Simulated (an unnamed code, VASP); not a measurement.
**Ag2Pd3 (Ag-Pd-Pd-Pd-Ag stack, (111) layers): VASP beside the unnamed code**

One calculation is typed for both programs; each brings its own data sets. How far apart do they land? The cell is taken from a series of runs on this material, whose earlier steps may have relaxed, scaled, displaced or heated it; both programs get it as it stands.

Main program and level: unnamed code; plane waves, with VASP 6.6.1 beside it; PBEsol.

**1. Starting point**

The cell holds 5 atoms: 2 Ag and 3 Pd. Cell: a = 2.752 Å, b = 2.752 Å, c = 41.767 Å, α = 90.0°, β = 90.0°, γ = 120.0°. It derives from Ag2Pd3. Vacuum lies along c.

**2. VASP: zone-centre phonons, PBEsol**

Second derivatives magnify differences that forces hide, and they need a tight electronic threshold.

Lines of VASP's logs that name or quote its potential files are left out.

Contents of INCAR:

```
SYSTEM = Ag2Pd3
PREC = Accurate
ENCUT = 500
EDIFF = 1E-08
NELM = 120
ISMEAR = 1
SIGMA = 0.2
LREAL = .FALSE.
ALGO = Normal
GGA = PS
NBANDS = 32
LASPH = .TRUE.
LORBIT = 11
LWAVE = .FALSE.
LCHARG = .FALSE.
ISIF = 2
IBRION = 8
GGA_COMPAT = .FALSE.
NELMDL = -8
KPAR = 2
```

Contents of POSCAR:

```
Ag2Pd3
1.0
    2.7520996306     -0.0000028883      0.0000000000
   -1.3760473140      2.3833896380      0.0000000000
    0.0000000000      0.0000000000     41.7671398593
Ag Pd
2 3
Direct
    0.9999999999      1.0000000000      0.1299367942
    0.3333333333      0.6666666666      0.3485151675
    0.3333333333      0.6666666666      0.1852600462
    0.6666666666      0.3333333333      0.2392259808
    0.9999999999      1.0000000000      0.2931919155
```

Contents of KPOINTS:

```
Automatic mesh
0
Gamma
6 6 1
0 0 0
```

The projector-augmented-wave data sets are Ag and Pd (PBE family, release 64).

On the command line:

```sh
$ mpirun -np 2 vasp_std
```

Numbers of over 12 decimals in the logs are rounded to 6 here.

The log of the run:

```text
[banner, memory and clock lines left out]
running    2 mpi-ranks, on    1 nodes
 distrk:  each k-point on    1 cores,    2 groups
 distr:  one band on    1 cores,    1 groups

 POSCAR found type information on POSCAR AgPd
 POSCAR found :  2 types and       5 ions
|                                                                             |
|               ----> ADVICE to this user running VASP <----                  |
|                                                                             |
|     You enforced a specific xc type in the INCAR file but a different       |
|     [... a line on the potential file left out ...]
|     I HOPE YOU KNOW WHAT YOU ARE DOING!                                     |
|                                                                             |

 LDA part: xc-table for (Slater+PW92), standard interpolation
 POSCAR, INCAR and KPOINTS ok, starting setup
 FFT: planning ... GRIDC
 FFT: planning ... GRID_SOFT
 FFT: planning ... GRID
 WAVECAR not read
 entering main loop
       N       E                     dE             d eps       ncg     rms          rms(c)
DAV:   1     0.334515177816E+03    0.33452E+03   -0.21988E+04   464   0.129E+03
DAV:   2    -0.121120927255E+02   -0.34663E+03   -0.33524E+03   592   0.280E+02
DAV:   3    -0.256846129630E+02   -0.13573E+02   -0.13247E+02   504   0.576E+01
DAV:   4    -0.259070545230E+02   -0.22244E+00   -0.22226E+00   624   0.767E+00
DAV:   5    -0.259109671285E+02   -0.39126E-02   -0.39096E-02   576   0.966E-01
DAV:   6    -0.259111497765E+02   -0.18265E-03   -0.18265E-03   640   0.195E-01
DAV:   7    -0.259111573940E+02   -0.76175E-05   -0.76176E-05   576   0.345E-02
DAV:   8    -0.259111579009E+02   -0.50691E-06   -0.50686E-06   608   0.823E-03    0.161E+01
DAV:   9    -0.247411321334E+02    0.11700E+01   -0.17125E+01   488   0.478E+01    0.114E+01
DAV:  10    -0.256769928391E+02   -0.93586E+00   -0.15511E+01   512   0.384E+01    0.997E+00
DAV:  11    -0.239910611127E+02    0.16859E+01   -0.19518E+00   512   0.258E+01    0.439E+00
DAV:  12    -0.238227292006E+02    0.16833E+00   -0.10917E+00   536   0.144E+01    0.276E+00
DAV:  13    -0.238363035318E+02   -0.13574E-01   -0.13462E+00   504   0.102E+01    0.252E+00
DAV:  14    -0.237611753789E+02    0.75128E-01   -0.59848E-01   504   0.619E+00    0.944E-01
[...]
DAV:  27    -0.237440404643E+02   -0.38063E-05   -0.59188E-08   344   0.760E-04    0.285E-04
DAV:  28    -0.237440418593E+02   -0.13949E-05   -0.24115E-08   336   0.522E-04    0.139E-04
DAV:  29    -0.237440425008E+02   -0.64150E-06   -0.96925E-09   336   0.391E-04    0.716E-05
DAV:  30    -0.237440427311E+02   -0.23038E-06   -0.26383E-09   328   0.196E-04    0.444E-05
DAV:  31    -0.237440428337E+02   -0.10254E-06   -0.78578E-10   320   0.820E-05    0.225E-05
DAV:  32    -0.237440428770E+02   -0.43294E-07   -0.15532E-10   296   0.522E-05    0.775E-06
DAV:  33    -0.237440428935E+02   -0.16476E-07    0.26692E-11   280   0.262E-05    0.527E-06
DAV:  34    -0.237440428978E+02   -0.43265E-08    0.15375E-10   304   0.106E-05
   1 F= -.23744043E+02 E0= -.23737243E+02  d E =-.204011E-01
 Linear response reoptimize wavefunctions to high precision
DAV:   1    -0.237440429001E+02   -0.23501E-08    0.13012E-10   296   0.127E-05
DAV:   2    -0.237440429001E+02    0.29104E-10    0.14545E-10   304   0.398E-06
 Linear response DOF=           6
 Linear response progress:
  Degree of freedom:   1/  6
       N       E                     dE             d eps       ncg     rms          rms(c)
RMM:   1    -0.282575193478E+00   -0.28258E+00   -0.19746E-01  2145   0.274E+00
RMM:   2    -0.281597179899E+00    0.97801E-03   -0.16188E-03  1922   0.257E-01    0.731E-02
RMM:   3    -0.281060886588E+00    0.53629E-03   -0.16132E-04  1899   0.622E-02    0.385E-02
RMM:   4    -0.280610931684E+00    0.44995E-03   -0.25279E-04  1958   0.724E-02    0.702E-03
RMM:   5    -0.280549968060E+00    0.60964E-04   -0.51562E-06  1950   0.122E-02    0.390E-03
RMM:   6    -0.280507989838E+00    0.41978E-04   -0.11728E-06  2016   0.526E-03    0.699E-03
RMM:   7    -0.280482805065E+00    0.25185E-04   -0.79266E-07  2034   0.439E-03    0.127E-03
RMM:   8    -0.280481810380E+00    0.99468E-06   -0.40387E-08  2025   0.853E-04    0.384E-04
RMM:   9    -0.280479514992E+00    0.22954E-05   -0.55827E-08  2026   0.351E-04    0.221E-04
RMM:  10    -0.280477825497E+00    0.16895E-05    0.84422E-08  2051   0.235E-04    0.426E-05
RMM:  11    -0.280476867583E+00    0.95791E-06    0.15272E-07  2052   0.597E-05    0.155E-05
RMM:  12    -0.280476848836E+00    0.18747E-07   -0.35926E-08  2079   0.174E-05    0.981E-06
RMM:  13    -0.280476862296E+00   -0.13460E-07   -0.80297E-09  2075   0.973E-06    0.302E-06
RMM:  14    -0.280476862358E+00   -0.62055E-10   -0.30481E-09  2006   0.439E-06    0.151E-06
 first order change of Fermi-energy   0.64889E-04
 force on displaced ion       1 direction 1 :  -0.665  -0.000   0.000
 Linear response progress:
  Degree of freedom:   2/  6
       N       E                     dE             d eps       ncg     rms          rms(c)
RMM:   1    -0.351936198046E+00   -0.35194E+00   -0.21817E-01   775   0.291E+00
RMM:   2    -0.349509858381E+00    0.24263E-02   -0.25728E-03   673   0.313E-01    0.151E-01
RMM:   3    -0.349763169794E+00   -0.25331E-03   -0.43180E-04   699   0.107E-01    0.169E-01
[...]
Degree of freedom:   3/  6
       N       E                     dE             d eps       ncg     rms          rms(c)
RMM:   1    -0.239949355299E+00   -0.23995E+00   -0.23620E-01  2003   0.261E+00
RMM:   2    -0.238754400907E+00    0.11950E-02   -0.30535E-03  1922   0.319E-01    0.911E-02
RMM:   3    -0.238342159257E+00    0.41224E-03   -0.20807E-04  1914   0.722E-02    0.474E-02
RMM:   4    -0.238033475471E+00    0.30868E-03   -0.29927E-04  1980   0.737E-02    0.123E-02
RMM:   5    -0.237971655547E+00    0.61820E-04   -0.53348E-06  2006   0.142E-02    0.859E-03
RMM:   6    -0.237932223122E+00    0.39432E-04   -0.38886E-06  2029   0.920E-03    0.137E-02
RMM:   7    -0.237890232491E+00    0.41991E-04   -0.19715E-06  2022   0.638E-03    0.278E-03
RMM:   8    -0.237889232017E+00    0.10005E-05   -0.49253E-07  2012   0.153E-03    0.404E-04
RMM:   9    -0.237887515455E+00    0.17166E-05   -0.15208E-07  2050   0.592E-04    0.291E-04
RMM:  10    -0.237886213380E+00    0.13021E-05   -0.92514E-08  2048   0.296E-04    0.153E-04
RMM:  11    -0.237884273895E+00    0.19395E-05   -0.24643E-09  2032   0.177E-04    0.333E-05
RMM:  12    -0.237884192377E+00    0.81518E-07    0.35843E-08  1996   0.457E-05    0.151E-05
RMM:  13    -0.237884214322E+00   -0.21944E-07    0.21818E-08  2064   0.176E-05    0.500E-06
RMM:  14    -0.237884218628E+00   -0.43062E-08   -0.32308E-09  2067   0.619E-06    0.298E-06
 first order change of Fermi-energy   0.32488E-03
 force on displaced ion       3 direction 1 :  -1.460   0.001  -0.002
 Linear response progress:
  Degree of freedom:   4/  6
       N       E                     dE             d eps       ncg     rms          rms(c)
RMM:   1    -0.315151862369E+00   -0.31515E+00   -0.27572E-01   722   0.278E+00
RMM:   2    -0.308818962075E+00    0.63329E-02   -0.38426E-03   673   0.361E-01    0.202E-01
RMM:   3    -0.309275017061E+00   -0.45605E-03   -0.53436E-04   695   0.108E-01    0.143E-01
RMM:   4    -0.310664311992E+00   -0.13893E-02   -0.17348E-03   734   0.161E-01    0.227E-01
RMM:   5    -0.309599998013E+00    0.10643E-02   -0.98820E-04   735   0.128E-01    0.107E-01
RMM:   6    -0.309467560006E+00    0.13244E-03   -0.24359E-04   699   0.752E-02    0.124E-02
RMM:   7    -0.309419028922E+00    0.48531E-04   -0.41367E-06   701   0.976E-03    0.839E-03
RMM:   8    -0.309402195020E+00    0.16834E-04   -0.47217E-06   728   0.880E-03    0.143E-02
RMM:   9    -0.309366643963E+00    0.35551E-04   -0.13132E-06   712   0.706E-03    0.117E-03
RMM:  10    -0.309362223559E+00    0.44204E-05   -0.24112E-07   713   0.131E-03    0.814E-04
RMM:  11    -0.309359081606E+00    0.31420E-05   -0.59419E-09   724   0.511E-04    0.190E-04
RMM:  12    -0.309356615371E+00    0.24662E-05   -0.90189E-08   729   0.162E-04    0.102E-04
RMM:  13    -0.309356236714E+00    0.37866E-06   -0.20730E-07   737   0.114E-04    0.669E-05
RMM:  14    -0.309356308031E+00   -0.71317E-07   -0.20537E-07   764   0.120E-04    0.313E-05
RMM:  15    -0.309356396905E+00   -0.88874E-07   -0.23029E-07   762   0.737E-05    0.208E-05
RMM:  16    -0.309356428769E+00   -0.31864E-07   -0.21211E-07   754   0.337E-05    0.122E-05
RMM:  17    -0.309356428135E+00    0.63379E-09   -0.39379E-08   751   0.268E-05    0.472E-06
 first order change of Fermi-energy  -0.21582E+00
 force on displaced ion       3 direction 3 :  -0.000   0.000  -9.200
 Linear response progress:
  Degree of freedom:   5/  6
       N       E                     dE             d eps       ncg     rms          rms(c)
RMM:   1    -0.239616594653E+00   -0.23962E+00   -0.23592E-01  1390   0.240E+00
RMM:   2    -0.238345722632E+00    0.12709E-02   -0.31664E-03  1249   0.302E-01    0.106E-01
RMM:   3    -0.237857846030E+00    0.48788E-03   -0.29869E-04  1227   0.776E-02    0.552E-02
RMM:   4    -0.237548052708E+00    0.30979E-03   -0.43429E-04  1316   0.797E-02    0.151E-02
RMM:   5    -0.237460876605E+00    0.87176E-04   -0.15147E-05  1288   0.191E-02    0.188E-02
RMM:   6    -0.237397638489E+00    0.63238E-04   -0.82132E-06  1297   0.123E-02    0.943E-03
RMM:   7    -0.237391760274E+00    0.58782E-05   -0.99754E-06  1297   0.102E-02    0.883E-04
RMM:   8    -0.237390672156E+00    0.10881E-05   -0.60919E-06  1316   0.197E-03    0.499E-04
RMM:   9    -0.237385567766E+00    0.51044E-05    0.26330E-06  1310   0.451E-04    0.202E-04
RMM:  10    -0.237383498777E+00    0.20690E-05    0.55007E-07  1320   0.212E-04    0.405E-05
RMM:  11    -0.237383272482E+00    0.22630E-06    0.51579E-07  1339   0.540E-05    0.149E-05
RMM:  12    -0.237383184941E+00    0.87541E-07   -0.32599E-08  1342   0.194E-05    0.363E-06
RMM:  13    -0.237383180214E+00    0.47269E-08   -0.35980E-08  1276   0.646E-06    0.211E-06
 first order change of Fermi-energy  -0.11059E-03
 force on displaced ion       4 direction 1 :  -1.581   0.000   0.000
 Linear response progress:
  Degree of freedom:   6/  6
       N       E                     dE             d eps       ncg     rms          rms(c)
RMM:   1    -0.312548004394E+00   -0.31255E+00   -0.25723E-01   788   0.257E+00
RMM:   2    -0.306504701753E+00    0.60433E-02   -0.38929E-03   677   0.350E-01    0.193E-01
RMM:   3    -0.306999169468E+00   -0.49447E-03   -0.47157E-04   694   0.980E-02    0.166E-01
RMM:   4    -0.307758375602E+00   -0.75921E-03   -0.86848E-04   728   0.119E-01    0.181E-01
RMM:   5    -0.307003566267E+00    0.75481E-03   -0.63127E-04   721   0.114E-01    0.210E-02
RMM:   6    -0.306966037376E+00    0.37529E-04   -0.18977E-05   712   0.211E-02    0.129E-02
RMM:   7    -0.306896210439E+00    0.69827E-04   -0.61536E-06   720   0.114E-02    0.142E-02
RMM:   8    -0.306873570353E+00    0.22640E-04   -0.35605E-06   725   0.912E-03    0.777E-03
RMM:   9    -0.306867472694E+00    0.60977E-05   -0.10397E-06   706   0.418E-03    0.915E-04
RMM:  10    -0.306862595494E+00    0.48772E-05   -0.21750E-07   723   0.882E-04    0.218E-04
RMM:  11    -0.306860150871E+00    0.24446E-05   -0.30014E-07   732   0.152E-04    0.106E-04
RMM:  12    -0.306859055431E+00    0.10954E-05   -0.15892E-07   731   0.895E-05    0.472E-05
RMM:  13    -0.306858912253E+00    0.14318E-06   -0.21400E-07   738   0.464E-05    0.144E-05
RMM:  14    -0.306858879180E+00    0.33073E-07   -0.62456E-08   742   0.203E-05    0.715E-06
RMM:  15    -0.306858861271E+00    0.17908E-07   -0.44031E-08   749   0.129E-05    0.464E-06
RMM:  16    -0.306858855465E+00    0.58067E-08   -0.31514E-08   724   0.102E-05    0.262E-06
 first order change of Fermi-energy   0.45295E-03
 force on displaced ion       4 direction 3 :  -0.000   0.000 -10.872
 Linear response finished
```

Hardware: 2 MPI ranks of AMD EPYC 7R43 (Zen 3), shared host.

(Continued in part 2 of 3.)

[Lines on the potential files, build, host, timing and source positions are cut from VASP's logs without a mark.]

[Logs are printed without paths, hosts, clocks, repeated set-up lines and the standing remarks that a program may print on its own settings, such as how far it seeks lower states.]

[Hosts, paths, dates, database ids (printed as entryN), source tags and the programs' standing remarks are cut or masked in the printed files.]

[VASP runs that did not converge can be left out without a line of their own.]
